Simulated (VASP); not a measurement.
Calculation: r2SCAN meta-GGA, VASP's PBE PAW potentials (set 64) (plane waves; VASP).

The input files of a VASP run:

### INCAR
```
# general
SYSTEM =Pd
PREC   =Accurate
ENCUT  =400   # plane-wave cut-off (eV)
LREAL  =.FALSE.
LASPH  =.TRUE.

# electronic loop
EDIFF  =1E-7
NELM   =100   # most electronic steps
ALGO   =Normal   # blocked Davidson
LMAXMIX=4   # l cut-off of mixed one-centre charges
LMIXTAU=.TRUE.

# smearing
ISMEAR =-5   # tetrahedra, Bloechl

# functional
METAGGA=R2SCAN

# ions
ISIF   =2

# output
LWAVE  =.FALSE.
LCHARG =.FALSE.
LORBIT =11   # lm-projected
NEDOS  =601   # DOS grid
```

File KPOINTS_OPT:
```
k-points along high-symmetry lines
6
Line-mode
Reciprocal
  0.000000   0.000000   0.000000 ! GAMMA
  0.500000   0.000000   0.000000 ! M

  0.500000   0.000000   0.000000 ! M
  0.333333   0.333333   0.000000 ! K

  0.333333   0.333333   0.000000 ! K
  0.000000   0.000000   0.000000 ! GAMMA

  0.000000   0.000000   0.000000 ! GAMMA
  0.000000   0.000000   0.500000 ! A

  0.000000   0.000000   0.500000 ! A
  0.500000   0.000000   0.500000 ! L

  0.500000   0.000000   0.500000 ! L
  0.333333   0.333333   0.500000 ! H

  0.333333   0.333333   0.500000 ! H
  0.000000   0.000000   0.500000 ! A

  0.500000   0.000000   0.500000 ! L
  0.500000   0.000000   0.000000 ! M

  0.333333   0.333333   0.500000 ! H
  0.333333   0.333333   0.000000 ! K
```

KPOINTS:
```
Automatic mesh
0
Gamma
17 17 9
0 0 0
```

POSCAR:
```
Pd
9.2427010
  0.2962881482   0.0000000004   0.0000000000
 -0.1481441275   0.2565931002   0.0000000000
  0.0000000000   0.0000000000   0.4999999850
Pd
2
direct
  0.3333330000   0.6666670000   0.2500000000
  0.6666670000   0.3333330000   0.7500000000
```

POTCAR, in this order: Pd (PBE.64 set). Program: vasp_std.

Question: Estimate the energy per atom (σ→0), band gap (over mesh and band path).

Answer: 
```json
{
 "energy per atom (σ→0)": "-22912 meV/atom",
 "band gap (over mesh and band path)": "none (metal, semimetal or under 0.01 eV)"
}
```

OSZICAR:
```
...
DAV:  29    -0.458234019331E+02   -0.25387E-06   -0.75885E-08  2352   0.301E-03    0.135E-03
DAV:  30    -0.458234026980E+02   -0.76487E-06   -0.28113E-08  2364   0.173E-03    0.152E-03
DAV:  31    -0.458234022448E+02    0.45317E-06   -0.12646E-08  2346   0.128E-03    0.116E-03
DAV:  32    -0.458234018916E+02    0.35324E-06   -0.20286E-08  2352   0.159E-03    0.735E-04
DAV:  33    -0.458234015136E+02    0.37800E-06   -0.12644E-08  2346   0.124E-03    0.417E-04
DAV:  34    -0.458234014329E+02    0.80666E-07   -0.16014E-09  2358   0.396E-04
   1 F= -.45823401E+02 E0= -.45823401E+02  d E =0.000000E+00
       N       E                     dE             ncg
```

The structure was generated: Pd was put into the hcp type (P6_3/mmc), which need not be its known phase. It was relaxed first.
